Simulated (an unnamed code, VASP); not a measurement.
# Sc in two plane-wave programs, part 2 of 2

Aim: how closely do two programs agree when they are given the same cell, functional and k mesh?  The cell is taken from a series of runs on this material, whose earlier steps may have relaxed or scaled it; both programs get it as it stands.

VASP 6.6.1 and the unnamed code.

So far: Set-up; VASP: relaxation of cell and atoms, PBEsol.

## (3) the unnamed code: relaxation of cell and atoms, PBEsol

Level of this step: the unnamed code beside VASP: Kohn-Sham DFT, plane waves, PBEsol (unnamed code).

The unnamed code runs on its PAW soft_1 files.

The same cell, functional, mesh and smearing now go to the unnamed code, which takes its cutoff from its data sets.

Contents of input.yaml:

```yaml
crystal:
  lattice:
    - [1.6054092876, -5.9046237642, 0.0]
    - [1.6054092876, 5.9046237642, 0.0]
    - [0.0, 0.0, 4.980420807]
  atoms:
    - { symbol: Sc, position: [0.6741715083, 0.3258284917, 0.75] }
    - { symbol: Sc, position: [0.3258284917, 0.6741715083, 0.25] }
    - { symbol: Sc, position: [0.935478002, 0.064521998, 0.75] }
    - { symbol: Sc, position: [0.064521998, 0.935478002, 0.25] }
kpoints:
  mp_grid: { grid: [14, 14, 8] }
hamiltonian:
  xc: pbesol
  pseudopotentials: { kind: paw, paw: { folder: soft_1 }, xc_functional: pbe }
scf:
  occupations: { method: methfessel_paxton, width: 0.2 }
output:
  forces: true
  stress: true
  eigenvalues: true
relax:
  adjacent_minimum: "off"
  f_tol: 0.001
  max_steps: 60
  cell: { stress_tol: 0.01 }
```

On the command line:

```
$ dft run input.yaml --threads 8 --pin off --max-ram 16384MiB --backend cpu --events-out ev --progress --plain --runs-dir out
```

Numbers of over 12 decimals in the logs are rounded to 6 here.

Log:

```text
Engine: dft, aarch64-unknown-linux-gnu
Pseudopotentials: kind: paw
Pseudopotential: Sc, paw, valence charge 11, recommended cutoff 420 eV (normal), soft_1/Sc.paw
Functional definition: PBEsol
  exchange = pbesol_x
  correlation = pbesol_c
Crystal: 4 atoms, lattice volume = 94.422 Å³
Basis set: ecut = 420 eV, 1839 PW (Γ), exchange–correlation on 90×90×72 points (8 copies of the dense FFT grid, shifted against one another)
Bands: 27, of which v1, the nominal top of the filled ones, is band 22 counted from 1 (21 counted from 0)
Symmetry: 8 space group operations
Space group: Cmcm (ITA 63), of the structure as read, at distance tolerance 4.6e-5 Å
k-points: 285 of 1568
Non-local potential: Sc, projectors of the file, l = 0: 3, l = 1: 2, l = 2: 3, l = 3: 1
PAW form: soft (Blöchl's): semilocal exchange-correlation on the pseudo side does not see the compensation charge
PAW frozen core: Sc, regenerated for the run's functional, and the local potential with it (the file was generated under x = pbe(κ = 0.804, μ = 0.219515), c = pbe(β = 0.066725))
PAW one-centre angular grid: Sc, 590 points (default); XC on 64 Gauss nodes
Initial density: superposition of atomic densities (chi_scale 0.1, normalization cell)
Initial wavefunctions: pseudopotential atomic-orbital guess
Functional: x = pbesol(κ = 0.804, μ = 0.123457), c = pbesol(β = 0.046)
SCF iter   1: F=—  HF=-8445.741567 eV  |F-HF|=—  |Δ(HF+E_count)|=         —  Δρ=2.95e-2  dr2=1.75e0  ethr=3.10e-3  ⟨swp⟩=4.6  Hψ=29056  notcnv=0
preconditioner: auto → Kerker (q_TF=auto, 2.402 Å⁻¹)  [metal: Δε(μ)=0.002 eV  Ē_g=2.345 eV  σ=0.200 eV  W_gap=0.01  n_scr=22 (ndim 8)  ℏωp=13.2 eV  f_vac=0.000  D(μ)=8.40/eV (n_scr^D=90)]
SCF iter   2: F=—  HF=-8445.411883 eV  |F-HF|=—  |Δ(HF+E_count)|=   3.30e-1  S|Δr|=    0.00e0  Δρ=1.45e-2  dr2=3.49e-1  ethr=3.10e-3  ⟨swp⟩=2.0  Hψ=12282  notcnv=1
SCF iter   3: F=—  HF=-8445.316981 eV  |F-HF|=—  |Δ(HF+E_count)|=   9.49e-2  S|Δr|=    0.00e0  Δρ=4.60e-3  dr2=3.08e-2  ethr=7.92e-4  ⟨swp⟩=2.1  Hψ=10506  notcnv=0
SCF iter   4: F=—  HF=-8445.311837 eV  |F-HF|=—  |Δ(HF+E_count)|=   5.14e-3  S|Δr|=    0.00e0  Δρ=9.01e-4  dr2=7.60e-4  ethr=7.00e-5  ⟨swp⟩=2.0  Hψ=9299  notcnv=0
SCF iter   5: F=—  HF=-8445.311847 eV  |F-HF|=—  |Δ(HF+E_count)|=   9.73e-6  S|Δr|=    0.00e0  Δρ=2.03e-4  dr2=3.34e-5  ethr=1.73e-6  ⟨swp⟩=2.0  Hψ=9157  notcnv=0
SCF iter   6: F=—  HF=-8445.311862 eV  |F-HF|=—  |Δ(HF+E_count)|=   1.50e-5  S|Δr|=    0.00e0  Δρ=4.53e-5  dr2=2.90e-6  ethr=7.58e-8  ⟨swp⟩=2.6  Hψ=12609  notcnv=0
SCF iter   7: F=-8445.311862 eV  HF=-8445.311862 eV  |F-HF|=3.40e-9  |Δ(HF+E_count)|=   2.68e-7  S|Δr|=    0.00e0  Δρ=7.09e-6  dr2=4.02e-8  ethr=2.27e-10  ⟨swp⟩=5.1  Hψ=30569  notcnv=0
SCF 1 converged in 7 iterations: F = -8445.311862 eV  dr2 = 4.02e-8
  greatest PAW one-centre occupation: 0.998 electrons in one spin orbital (limit 2), on the Sc atom at site 3 (counted from 0), in its partial waves of l = 0
relax step   1: F+E_penalty+E_count = -8445.31186164 eV  Δ(F+E_penalty+E_count) = +0.000e0 eV  max|allowed force component| = 4.989e-3 eV/Å  Δτ_max = 0.0000 Å  P = +0.007 GPa  Ω = 94.422 Å³  (7 SCF iters, dr2 threshold 1.00e-7 eV, accepted)
[...]
relax step   2: F+E_penalty+E_count = -8445.31187152 eV  Δ(F+E_penalty+E_count) = -9.882e-6 eV  max|allowed force component| = 1.224e-3 eV/Å  Δτ_max = 0.0014 Å  P = +0.000 GPa  Ω = 94.436 Å³  energy of the carried Pulay correction = -2.273e-7 eV  (5 SCF iters, dr2 threshold 1.56e-9 eV, accepted)
[...]
relax step   3: F+E_penalty+E_count = -8445.31187195 eV  Δ(F+E_penalty+E_count) = -4.267e-7 eV  max|allowed force component| = 2.718e-4 eV/Å  Δτ_max = 0.0004 Å  P = +0.000 GPa  Ω = 94.438 Å³  energy of the carried Pulay correction = -2.635e-7 eV  (5 SCF iters, dr2 threshold 9.36e-11 eV, accepted)
[...]
relax step   4: F+E_penalty+E_count = -8445.31187212 eV  Δ(F+E_penalty+E_count) = -1.721e-7 eV  max|allowed force component| = 2.713e-4 eV/Å  Δτ_max = 0.0000 Å  P = +0.000 GPa  Ω = 94.438 Å³  stress off target by 1.36e-3 GPa  SCF on the basis re-selected at this cell (its energy is not comparable with the rows above)  (5 SCF iters)
basis re-selected at this cell: Δ(F+E_penalty+E_count) = -1.721e-7 eV, ΔP = -0.000 GPa vs the last step (what re-selecting the basis moved, of the pressure what is left beyond the Pulay correction that the steps carried, after the strain that the cell walked since its last selection, with what the two solves' SCF thresholds leave and, on support functions, any second-order correction that the steps lacked; it is no m [...]
SCF converged after 5 iterations
Stability not checked: this state was not tested for a lower state beside it, because cold or Methfessel-Paxton smearing, or corrected tetrahedra, fill the levels in a way that the test cannot read (fill_not_monotonic; see scf.lower_state_search)
Free energy (F): -8445.311872 eV
Harris-Foulkes:  -8445.311872 eV  (|F-HF|=1.82e-12)
Internal energy: -8445.292518 eV  (E = F + TS)
E sigma→0 (E₀):  -8445.307034 eV
Entropy (-TS):   -0.019354 eV (-4.839 meV/atom)
Fermi energy:    9.452323 eV
Step filling:    the computed levels leave a gap of 0.0001 eV = 0.0 smearing widths at the electron count; against every level under it full and every level over it empty, smearing changes F+E_penalty+E_count by -8.333 meV and its σ→0 estimate by -3.495 meV
--- Per-component energies (eV) ---
  E_band       = -656.381223
  E_kinetic    = 827.648182
  E_local      = -3339.924837  (includes V_loc(G=0)·N_el)
  E_nonlocal   = 577.680846
  E_hartree    = 1193.908553
  E_xc         = -338.335156
  E_vxc        = -417.650712  (∫ρ·V_xc dr)
  E_paw        = -3868.969238  (= ΣΔE_a)
  E_vpaw       = -691.951913  (= ΣTr[D̂ρ^β])
  E_aug_tail   = 0.000161  (compensation charges beyond the density's cutoff)
  E_ewald      = -3497.817130
  E_core_change = 0.516101  (= ΣΔE_core)
  E_smearing   = -0.019354  (= −TS)
  E_closure    = -0.000000  (closes the sum)
  Σ components = -8445.311872   (vs F -8445.311872, Δ=0.00e0)
--- Forces (eV/Å), atoms counted from 1 ---
  atom   1  Sc     0.00000000    -0.00027135     0.00000000
  atom   2  Sc    -0.00000000     0.00027135     0.00000000
  atom   3  Sc    -0.00000000     0.00018200     0.00000000
  atom   4  Sc     0.00000000    -0.00018200     0.00000000
  max |Σ_I F_I| component: 1.39e-17 eV/Å
--- Stress (GPa, compression-positive) ---
        0.001360       0.000000      -0.000000
        0.000000      -0.001083      -0.000000
       -0.000000      -0.000000       0.000655
  P = ⅓ Tr σ = 0.0003 GPa (0.003 kbar)
--- Band table (eV; the first three rows and the last of 285) ---
  k-point 0: bands = [... 18 lower, 8.0530, 8.2858, 9.2350, 9.4812, 9.9299, 9.9989, 10.4743, 11.0581, ... 1 higher]
  k-point 1: bands = [... 18 lower, 7.9984, 8.2251, 9.3543, 9.5359, 9.9699, 10.0520, 10.3736, 10.9759, ... 1 higher]
  k-point 2: bands = [... 18 lower, 7.8858, 8.0829, 9.6154, 9.6924, 10.0901, 10.1582, 10.2913, 10.7888, ... 1 higher]
  k-point 284: bands = [... 18 lower, 6.9702, 6.9702, 9.5674, 9.5674, 10.0620, 10.0620, 10.4102, 10.4102, ... 1 higher]
--- Relaxed structure (3 steps of the walk, 3 accepted, 1 SCFs on fresh bases) ---
  F+E_penalty+E_count = -8445.31187212 eV   max|allowed force component| = 2.713e-4 eV/Å   (the final SCF, on the basis selected at the relaxed cell)
  cell:  # Å, volume = 94.4383 Å³
    - [1.605425, -5.904802, 0.0]
    - [1.605425, 5.904802, 0.0]
    - [0.0, 0.0, 4.981075]
  atoms:
    - { symbol: Sc, position: [0.674048, 0.325952, 0.75] }
    - { symbol: Sc, position: [0.325952, 0.674048, 0.250000] }
    - { symbol: Sc, position: [0.935357, 0.064643, 0.75] }
    - { symbol: Sc, position: [0.064643, 0.935357, 0.250000] }
```

Run time: 16 s. Hardware: 8 threads of Arm Neoverse V2, shared host; peak memory 0.92 GiB.

In the SCF lines HF is the Harris–Foulkes energy and dr2 the Hartree energy of the density residual, in eV; the loop may stop once dr2 is under the threshold and the program's other checks hold. Hψ counts applications of the Hamiltonian.

## (4) Comparison

Known differences besides the PAW data sets themselves: the cutoff is 420 eV in the unnamed code and 500 eV in VASP; the unnamed code makes its cores anew for this functional, VASP keeps those of its PBE data sets; the unnamed code adds a Pulay correction to the stress that steers its cell, VASP none. Total energies have different zeros and are not compared.

Both answers:

```tsv
quantity	unnamed code	VASP	difference
volume (Å³)	94.44	94.47	-0.04 %
edge a after relaxation, in the typed setting (Å)	6.119	6.120	-0.02 %
edge c after relaxation, in the typed setting (Å)	4.981	4.982	-0.02 %
```

## (5) Results

```
difference in volume (relaxation of cell and atoms, PBEsol) : -0.037 %
```

In words: The difference in volume is -0.037 % (relaxation of cell and atoms, PBEsol), within the 1.2 % picked in this series as the mark of a large difference, as far as the stopping tolerances let one tell. How closely two codes agree says nothing of how well the functional describes the real material.

[Lines on the potential files, build, host, timing and source positions are cut from VASP's logs without a mark.]

[Logs are printed without paths, hosts, clocks, repeated set-up lines and the standing remarks that a program may print on its own settings, such as how far it seeks lower states.]

[Hosts, paths, dates, database ids (printed as entryN), source tags and the programs' standing remarks are cut or masked in the printed files.]
